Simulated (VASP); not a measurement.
Method: vdW-DF-cx, VASP's PBE PAW potentials (set 64) (plane waves; VASP).

Input for VASP

### KPOINTS
```
k-points along high-symmetry lines
15
Line-mode
Reciprocal
  0.000000   0.000000   0.000000 ! GAMMA
  0.500000   0.000000   0.500000 ! X

  0.500000   0.000000   0.500000 ! X
  0.625000   0.250000   0.625000 ! U

  0.375000   0.375000   0.750000 ! K
  0.000000   0.000000   0.000000 ! GAMMA

  0.000000   0.000000   0.000000 ! GAMMA
  0.500000   0.500000   0.500000 ! L

  0.500000   0.500000   0.500000 ! L
  0.500000   0.250000   0.750000 ! W

  0.500000   0.250000   0.750000 ! W
  0.500000   0.000000   0.500000 ! X
```

File POSCAR:
```
Ni
1.0
  0.0000000000   1.7350562000   1.7350562000
  1.7350562000   0.0000000000   1.7350562000
  1.7350562000   1.7350562000   0.0000000000
Ni
1
Cartesian
  0.0000000000   0.0000000000   0.0000000000
```

### INCAR
```
# general
SYSTEM  =Ni
PREC    =Accurate
ENCUT   =520
LREAL   =F
LASPH   =T   # aspherical one-centre terms
ICHARG  =11   # fixed density

# electronic loop
EDIFF   =1E-7   # SCF stop (eV)
NELM    =100   # most electronic steps
ALGO    =Normal   # blocked Davidson
LMAXMIX =4   # l cut-off of mixed one-centre charges

# smearing
ISMEAR  =0
SIGMA   =0.05   # width (eV)

# functional
GGA     =CX
LUSE_VDW=T
AGGAC   =0.0

# spin
ISPIN   =2   # spin-polarised
MAGMOM  =0.6

# output
LWAVE   =F
LCHARG  =F
LORBIT  =11
```

POTCAR, in this order: Ni (PBE.64 set). Program: vasp_std. Read from the step before: CHGCAR.

The run wrote:

OUTCAR:
```
 ion  position               nearest neighbor table
   1  0.000  0.000  0.000-
  LATTYP: Found a face centered cubic cell.
 ALAT       =     3.4701124000
 Subroutine PRICEL returns:
 Original cell was already a primitive cell.
 Subroutine GETGRP returns: Found 48 space group operations
The static configuration has the point symmetry O_h .
The dynamic configuration has the point symmetry O_h .
The overall configuration has the point symmetry O_h .
 Subroutine INISYM returns: Found 48 space group operations
   k-points           NKPTS =     90   k-points in BZ     NKDIM =     90   number of bands    NBANDS=      9
   number of dos      NEDOS =    301   number of ions     NIONS =      1
   total plane-waves  NPLWV =   5832
   dimension x,y,z NGX =    18 NGY =   18 NGZ =   18
   dimension x,y,z NGXF=    36 NGYF=   36 NGZF=   36
   ions per type =               1
   PREC   = accura    normal or accurate (medium, high low for compatibility)
   ISTART =      0    job   : 0-new  1-cont  2-samecut
   ICHARG =     11    charge: 1-file 2-atom 10-const
   ISPIN  =      2    spin polarized calculation?
   LNONCOLLINEAR =      F non collinear calculations
   LSORBIT =      F    spin-orbit coupling
   INIWAV =      1    electr: 0-lowe 1-rand  2-diag
   ENCUT  =  520.0 eV  38.22 Ry    6.18 a.u.   4.56  4.56  4.56*2*pi/ulx,y,z
   NELM   =    100;   NELMIN=  2; NELMDL= -5     # of ELM steps
   EDIFF  = 0.1E-06   stopping-criterion for ELM
   LREAL  =      F    real-space projection
   NLSPLINE    = F    spline interpolate recip. space projectors
   LMAXMIX     =    4 max onsite mixed and CHGCAR
   VOSKOWN=      0    Vosko Wilk Nusair interpolation
   EDIFFG = 0.1E-05   stopping-criterion for IOM
   NSW    =      0    number of steps for IOM
   NBLOCK =      1;   KBLOCK =      1    inner block; outer block
   IBRION =     -1    ionic relax: 0-MD 1-quasi-New 2-CG
   NFREE  =      0    steps in history (QN), initial steepest desc. (CG)
   ISIF   =      2    stress and relaxation
   ISYM   =      2    0-nonsym 1-usesym 2-fastsym
   TEIN   =    0.0    initial temperature
   TEBEG  =    0.0;   TEEND  =   0.0 temperature during run
...
```

**OSZICAR**
```
       N       E                     dE             d eps       ncg     rms          rms(c)
DAV:   1     0.260599429730E+02    0.26060E+02   -0.50059E+03  3288   0.147E+03
DAV:   2    -0.301887780770E+01   -0.29079E+02   -0.28001E+02  3266   0.170E+02
DAV:   3    -0.343251469224E+01   -0.41364E+00   -0.41294E+00  4090   0.266E+01
DAV:   4    -0.343553037007E+01   -0.30157E-02   -0.30153E-02  3868   0.184E+00
DAV:   5    -0.343559504173E+01   -0.64672E-04   -0.64663E-04  4006   0.213E-01
DAV:   6    -0.343559755366E+01   -0.25119E-05   -0.25122E-05  4139   0.341E-02
DAV:   7    -0.343559762078E+01   -0.67113E-07   -0.68080E-07  3692   0.415E-03
   1 F= -.34355976E+01 E0= -.34339314E+01  d E =-.333237E-02  mag=     0.5952
```

File OUTCAR:
```



 magnetization (x)

# of ion       s       p       d       tot
------------------------------------------
    1       -0.005  -0.018   0.822   0.799
```
(Selected blocks of OUTCAR.)

**OUTCAR**
```
 val. band max:        9.8286059646   @ k =   0.5000   0.0357   0.5357

 cond. band min:       9.8450572634   @ k =   0.5179   0.0357   0.5179



 spin component 1

 k-point     1 :       0.0000    0.0000    0.0000
  band No.  band energies     occupation
      1       0.4906      1.00000
      2       7.2871      1.00000
      3       7.2871      1.00000
      4       7.2871      1.00000
      5       8.5126      1.00000
      6       8.5126      1.00000
      7      33.9233      0.00000
      8      38.0200      0.00000
      9      38.0200      0.00000

 k-point     2 :       0.0357    0.0000    0.0357
  band No.  band energies     occupation
      1       0.5594      1.00000
      2       7.2614      1.00000
      3       7.3069      1.00000
      4       7.3069      1.00000
      5       8.4888      1.00000
      6       8.5218      1.00000
      7      33.7815      0.00000
      8      37.4019      0.00000
      9      37.4123      0.00000

 k-point     3 :       0.0714    0.0000    0.0714
  band No.  band energies     occupation
      1       0.7644      1.00000
      2       7.1858      1.00000
      3       7.3660      1.00000
      4       7.3660      1.00000
      5       8.4195      1.00000
      6       8.5489      1.00000
      7      33.4154      0.00000
      8      36.1709      0.00000
      9      36.1715      0.00000

 k-point     4 :       0.1071    0.0000    0.1071
  band No.  band energies     occupation
      1       1.1010      1.00000
      2       7.0652      1.00000
      3       7.4633      1.00000
      4       7.4633      1.00000
      5       8.3111      1.00000
      6       8.5928      1.00000
      7      32.9387      0.00000
      8      34.8004      0.00000
      9      34.8005      0.00000

 k-point     5 :       0.1429    0.0000    0.1429
  band No.  band energies     occupation
      1       1.5602      1.00000
      2       6.9070      1.00000
...
```

The density is held fixed in this step, so its total energy and stress have no physical meaning. The occupations, the Fermi level and the site moment (0.799) are summed over the k-points on the lines, not over a mesh of the whole zone, so they aren't bulk values either; the moment of the cell is the 0.5952 μB in OSZICAR. The "val. band max" and "cond. band min" lines don't mean a gap: Ni is a metal.

The compound is Ni in the fcc structure. It was relaxed first.
